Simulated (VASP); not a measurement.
Computed with HSE06 screened hybrid, VASP's PBE PAW potentials (set 64) (plane waves; VASP 6.6.1).

Input for VASP

File POSCAR:
```
B31N31O
1.0
  7.2488848259   0.0000000000   0.0000000000
  0.0000000000   7.2488848259   0.0000000000
  0.0000000000   0.0000000000   7.2488848259
B N O
31 31 1
Cart
  3.6167305252   0.0060915105   0.0017223974
  5.4207219828   1.8099422267   0.0045715128
  5.4210734581   0.0083920245   1.8063765589
  0.0020261880   7.2452613034   7.2416931862
  1.8203310979   1.8015418768   0.0020030053
  3.6241160102   3.6058643098   0.0051743475
  5.4385889298   5.4312956955   7.2441594156
  1.8210535565   0.0059910931   1.7976229593
  5.4498702909   3.6355801121   1.8066613843
  3.6248913922   0.0096848559   3.6015615798
  5.4502842138   1.8109737169   3.6315509043
  5.4384483855   7.2480211285   5.4277615822
  7.2461012512   3.6236245611   7.2441449838
  1.8114066942   5.4358409812   7.2416936429
  0.0013818767   1.8103163351   1.8065678106
  1.8224770418   3.6061690471   1.8063455801
  3.6251281161   5.4358219094   1.8066329027
  7.2465003444   7.2483012914   3.6198232952
  1.8235895093   1.8109379668   3.6014777697
  3.6246316538   3.6362604569   3.6313971909
  5.4362729618   5.4416439585   3.6180489784
  1.8116981791   7.2459295186   5.4317934040
  3.6249114876   1.8112016907   5.4313131385
  5.4357644895   3.6218846642   5.4375974614
  0.0020614110   5.4356754848   1.8059796274
  0.0067571437   3.6221771459   3.6184510980
  1.8135102148   5.4318118045   3.6200400876
  0.0016735123   1.8098654334   5.4317311759
  1.8134272448   3.6242266057   5.4276564009
  3.6239104608   5.4363209190   5.4318285183
  0.0004602063   5.4345619618   5.4308051171
  4.6153470204   0.8191654555   0.8153918470
  6.3355556273   2.7197114675   0.9181564325
  6.3358583139   0.9224316131   2.7161094626
  0.9071880543   0.9074309593   0.9039007590
  2.6338632210   2.7998512462   0.8160364794
  4.5341317152   4.5207344771   0.9184497920
  6.3559225037   6.3345987100   0.9002187647
  2.6349184846   0.8210050158   2.7953343501
  6.3546411821   4.5406645212   2.7213133884
  4.5346324747   0.9228150451   4.5169974138
  6.3544033592   2.7250208864   4.5366958277
  6.3561243931   0.9037574666   6.3309288352
  0.9006051760   4.5415006343   0.9000193610
  2.7225263008   6.3421414153   0.9036314701
  0.9130304518   2.7199048859   2.7156367591
  2.7367624966   4.5218574591   2.7159124516
  4.5342375214   6.3482300081   2.7154341760
  0.9010244834   0.9045191570   4.5369662952
  2.7368359409   2.7204671340   4.5165703247
  4.5393329786   4.5407622629   4.5364759923
  6.3468157710   6.3467729366   4.5282076591
  2.7224940201   0.9080371299   6.3381160458
  4.5335087055   2.7195190567   6.3438835934
  6.3465003198   4.5318758579   6.3425671815
  0.9040082063   6.3383096635   2.7229575761
  0.9116158565   4.5326209215   4.5286647114
  2.7186434791   6.3359717756   4.5369699248
  0.9034032259   2.7269012536   6.3343070562
  2.7184314594   4.5414052832   6.3310496958
  4.5417092681   6.3382649712   6.3341886971
  0.9100818193   6.3443679937   6.3403578808
  4.6162358439   2.8022687942   2.7977899301
```

### KPOINTS
```
Automatic mesh
0
Gamma
1 1 1
0 0 0
```

**INCAR**
```
AEXX  =  0.25
ALGO  =  Normal
EDIFF  =  1E-5
ENCUT  =  400
GGA  =  PE
HFSCREEN  =  0.2
ISIF  =  0
ISMEAR  =  0
ISPIN  =  2
ISYM  =  0
LASPH  =  .TRUE.
LCHARG  =  .FALSE.
LHFCALC  =  .TRUE.
LORBIT  =  10
LREAL  =  Auto
LWAVE  =  .FALSE.
MAGMOM  =  63*0.0476
NELECT  =  253.0
NELM  =  50
NELMIN  =  4
NUPDOWN  =  3
PREC  =  Normal
PRECFOCK  =  Fast
SIGMA  =  0.05
SYSTEM  =  B31N31O
```

POTCAR, in this order: B N O (PBE.64 set). Program: vasp_gam. Read from the step before: WAVECAR.

The resulting files:

**OUTCAR**
```
 ion  position               nearest neighbor table
   1  0.499  0.001  0.000-  32 1.52  53 1.56  45 1.56  61 1.59
   2  0.748  0.250  0.001-  32 1.51  54 1.56  33 1.58  43 1.60
   3  0.748  0.001  0.249-  32 1.51  48 1.56  34 1.58  38 1.60
   4  0.000  1.000  0.999-  62 1.56  43 1.57  38 1.57  35 1.57
   5  0.251  0.249  0.000-  36 1.52  53 1.56  35 1.56  59 1.59
   6  0.500  0.497  0.001-  36 1.51  54 1.56  37 1.58  60 1.60
   7  0.750  0.749  0.999-  55 1.56  61 1.57  38 1.57  37 1.58
   8  0.251  0.001  0.248-  39 1.52  45 1.56  35 1.56  56 1.59
   9  0.752  0.502  0.249-  63 1.54  37 1.55  33 1.55  40 1.57
  10  0.500  0.001  0.497-  39 1.51  48 1.56  41 1.58  58 1.60
  11  0.752  0.250  0.501-  63 1.54  41 1.55  34 1.55  42 1.57
  12  0.750  1.000  0.749-  52 1.56  61 1.57  43 1.57  41 1.58
  13  1.000  0.500  0.999-  55 1.56  59 1.57  44 1.57  33 1.58
  14  0.250  0.750  0.999-  62 1.57  60 1.57  44 1.57  45 1.58
  15  0.000  0.250  0.249-  35 1.57  34 1.57  33 1.57  46 1.58
  16  0.251  0.497  0.249-  36 1.51  46 1.56  47 1.58  44 1.60
  17  0.500  0.750  0.249-  47 1.57  45 1.57  37 1.57  48 1.58
  18  1.000  1.000  0.499-  52 1.56  56 1.57  49 1.57  34 1.58
  19  0.252  0.250  0.497-  39 1.51  46 1.56  50 1.58  49 1.60
  20  0.500  0.502  0.501-  63 1.54  50 1.55  47 1.55  51 1.57
  21  0.750  0.751  0.499-  48 1.57  40 1.57  51 1.57  52 1.57
  22  0.250  1.000  0.749-  62 1.57  58 1.57  49 1.57  53 1.58
  23  0.500  0.250  0.749-  50 1.57  53 1.57  41 1.57  54 1.58
  24  0.750  0.500  0.750-  54 1.57  42 1.57  51 1.57  55 1.57
...
```

File OSZICAR:
```
       N       E                     dE             d eps       ncg     rms          rms(c)
DAV:   1    -0.642115753132E+03   -0.64212E+03   -0.82681E+00   640   0.840E+00    0.290E+00
DAV:   2    -0.642214436693E+03   -0.98684E-01   -0.48098E-01   704   0.164E+00    0.188E+00
DAV:   3    -0.642200824954E+03    0.13612E-01   -0.16650E-01   760   0.123E+00    0.112E+00
DAV:   4    -0.642198340446E+03    0.24845E-02   -0.47765E-02   744   0.629E-01    0.760E-01
DAV:   5    -0.642194556563E+03    0.37839E-02   -0.30704E-03   728   0.171E-01    0.455E-01
DAV:   6    -0.642192931742E+03    0.16248E-02   -0.12358E-03   720   0.994E-02    0.248E-01
DAV:   7    -0.642192482437E+03    0.44930E-03   -0.54520E-04   712   0.565E-02    0.131E-01
DAV:   8    -0.642192392173E+03    0.90264E-04   -0.29767E-04   720   0.311E-02    0.706E-02
DAV:   9    -0.642192393265E+03   -0.10923E-05   -0.15632E-04   680   0.198E-02    0.394E-02
DAV:  10    -0.642192401029E+03   -0.77633E-05   -0.70794E-05   544   0.171E-02
   1 F= -.64219240E+03 E0= -.64219240E+03  d E =-.106675E-11  mag=     3.0000
```

### OUTCAR
```
------------------------ aborting loop because EDIFF is reached ----------------------------------------
  volume of cell :      380.90
      direct lattice vectors                 reciprocal lattice vectors
     7.248884826  0.000000000  0.000000000     0.137952254  0.000000000  0.000000000
     0.000000000  7.248884826  0.000000000     0.000000000  0.137952254  0.000000000
     0.000000000  0.000000000  7.248884826     0.000000000  0.000000000  0.137952254
  FREE ENERGIE OF THE ION-ELECTRON SYSTEM (eV)
  ---------------------------------------------------
  free  energy   TOTEN  =      -642.1924010286 eV

  energy  without entropy=     -642.1924010286  energy(sigma->0) =     -642.19240103

  exchange ACFDT corr.  =         0.00000000  see jH, gK, PRB 81, 115126

 total charge

# of ion       s       p       d       tot
------------------------------------------
    1        0.679   1.353   0.000   2.031
    2        0.678   1.352   0.000   2.030
    3        0.678   1.352   0.000   2.030
    4        0.674   1.339   0.000   2.013
    5        0.679   1.352   0.000   2.031
    6        0.678   1.352   0.000   2.030
    7        0.672   1.330   0.000   2.002
    8        0.679   1.352   0.000   2.031
    9        0.668   1.305   0.000   1.973
   10        0.678   1.352   0.000   2.030
   11        0.668   1.305   0.000   1.973
   12        0.672   1.330   0.000   2.002
   13        0.672   1.331   0.000   2.002
   14        0.674   1.339   0.000   2.013
   15        0.673   1.339   0.000   2.012
   16        0.678   1.352   0.000   2.029
   17        0.673   1.339   0.000   2.012
   18        0.672   1.330   0.000   2.002
   19        0.678   1.352   0.000   2.030
   20        0.668   1.305   0.000   1.973
   21        0.673   1.336   0.000   2.009
   22        0.674   1.339   0.000   2.012
   23        0.673   1.339   0.000   2.012
   24        0.673   1.336   0.000   2.009
   25        0.679   1.349   0.000   2.028
   26        0.673   1.336   0.000   2.009
   27        0.672   1.330   0.000   2.002
   28        0.679   1.349   0.000   2.028
   29        0.672   1.330   0.000   2.002
   30        0.679   1.349   0.000   2.028
   31        0.672   1.333   0.000   2.005
   32        1.262   2.578   0.000   3.840
   33        1.227   2.707   0.000   3.933
   34        1.227   2.707   0.000   3.934
   35        1.226   2.712   0.000   3.939
   36        1.262   2.578   0.000   3.839
   37        1.227   2.707   0.000   3.934
   38        1.231   2.693   0.000   3.924
   39        1.262   2.578   0.000   3.839
   40        1.230   2.708   0.000   3.938
   41        1.227   2.707   0.000   3.933
   42        1.230   2.708   0.000   3.938
   43        1.231   2.693   0.000   3.924
   44        1.231   2.693   0.000   3.924
   45        1.226   2.712   0.000   3.939
   46        1.227   2.714   0.000   3.941
   47        1.227   2.707   0.000   3.934
   48        1.227   2.714   0.000   3.941
   49        1.231   2.693   0.000   3.924
   50        1.227   2.707   0.000   3.934
   51        1.230   2.708   0.000   3.938
   52        1.228   2.710   0.000   3.938
   53        1.226   2.712   0.000   3.938
   54        1.227   2.714   0.000   3.941
   55        1.228   2.710   0.000   3.938
   56        1.231   2.690   0.000   3.921
   57        1.228   2.711   0.000   3.939
   58        1.231   2.693   0.000   3.924
   59        1.231   2.690   0.000   3.921
   60        1.231   2.693   0.000   3.924
   61        1.231   2.690   0.000   3.921
   62        1.228   2.710   0.000   3.938
   63        1.575   3.670   0.000   5.246
--------------------------------------------------
tot         60.665 128.605   0.000 189.270

 magnetization (x)

# of ion       s       p       d       tot
------------------------------------------
    1       -0.005  -0.010   0.000  -0.015
    2       -0.005  -0.013   0.000  -0.018
    3       -0.005  -0.013   0.000  -0.018
    4       -0.001  -0.004   0.000  -0.005
    5       -0.005  -0.010   0.000  -0.015
    6       -0.005  -0.013   0.000  -0.018
    7       -0.001  -0.004   0.000  -0.005
    8       -0.005  -0.010   0.000  -0.015
    9       -0.001  -0.000   0.000  -0.002
   10       -0.005  -0.013   0.000  -0.018
   11       -0.001  -0.000   0.000  -0.002
   12       -0.001  -0.004   0.000  -0.005
   13       -0.001  -0.004   0.000  -0.005
   14       -0.001  -0.004   0.000  -0.005
   15       -0.001  -0.002   0.000  -0.002
   16       -0.005  -0.013   0.000  -0.018
   17       -0.001  -0.002   0.000  -0.002
   18       -0.001  -0.004   0.000  -0.005
   19       -0.005  -0.013   0.000  -0.018
   20       -0.001  -0.000   0.000  -0.002
   21       -0.001  -0.001   0.000  -0.002
   22       -0.001  -0.004   0.000  -0.005
...
```
(Selected blocks of OUTCAR.)

OUTCAR:
```
 val. band max:        6.1510913169   @ k =   0.0000   0.0000   0.0000

 cond. band min:       7.2702027458   @ k =   0.0000   0.0000   0.0000


 Fermi energy:         6.3958139684

 spin component 1

 k-point     1 :       0.0000    0.0000    0.0000
  band No.  band energies     occupation
      1     -16.9623      1.00000
      2     -15.5219      1.00000
      3     -13.8234      1.00000
      4     -13.8219      1.00000
      5     -13.7196      1.00000
      6     -13.7194      1.00000
      7     -13.5736      1.00000
      8     -13.0751      1.00000
      9     -12.1719      1.00000
     10     -12.1695      1.00000
     11     -11.9411      1.00000
     12     -11.9407      1.00000
     13     -11.9181      1.00000
     14     -11.9170      1.00000
     15     -11.8938      1.00000
     16     -11.8688      1.00000
     17     -11.8540      1.00000
     18     -11.8531      1.00000
     19     -11.6567      1.00000
     20     -11.4705      1.00000
     21     -11.3274      1.00000
     22     -11.3271      1.00000
     23     -11.3150      1.00000
     24     -10.2391      1.00000
     25      -9.9032      1.00000
     26      -9.9031      1.00000
     27      -9.7044      1.00000
     28      -9.6109      1.00000
     29      -9.6091      1.00000
     30      -9.5648      1.00000
     31      -9.5542      1.00000
     32      -9.5534      1.00000
     33      -5.3567      1.00000
     34      -5.3566      1.00000
     35      -5.3056      1.00000
     36      -5.1082      1.00000
     37      -3.6437      1.00000
     38      -3.6435      1.00000
     39      -3.3502      1.00000
     40      -2.6955      1.00000
     41      -2.6951      1.00000
     42      -2.2896      1.00000
     43      -2.2755      1.00000
     44      -2.2752      1.00000
     45      -2.2575      1.00000
     46      -2.0517      1.00000
     47      -2.0483      1.00000
     48      -2.0471      1.00000
     49      -2.0401      1.00000
...
```

The cell is charged, with a uniform compensating background. The supercell is sampled at Γ alone, which is coarse: total energies, pressure and levels can be off, energies of defects by several tenths of an eV.

The cell is a supercell with a defect, built from BN (zinc blende): O_N-vac_B (oxygen on a nitrogen site beside a boron vacancy), charge +1. The total moment is held at 3 μB by NUPDOWN, a high-spin state (quartet); the doublet isn't compared here, so this needn't be the ground state. The "cond. band min" is an empty spin-down level of the defect, not the host's band edge. The cell's shape comes from a PBE relaxation.
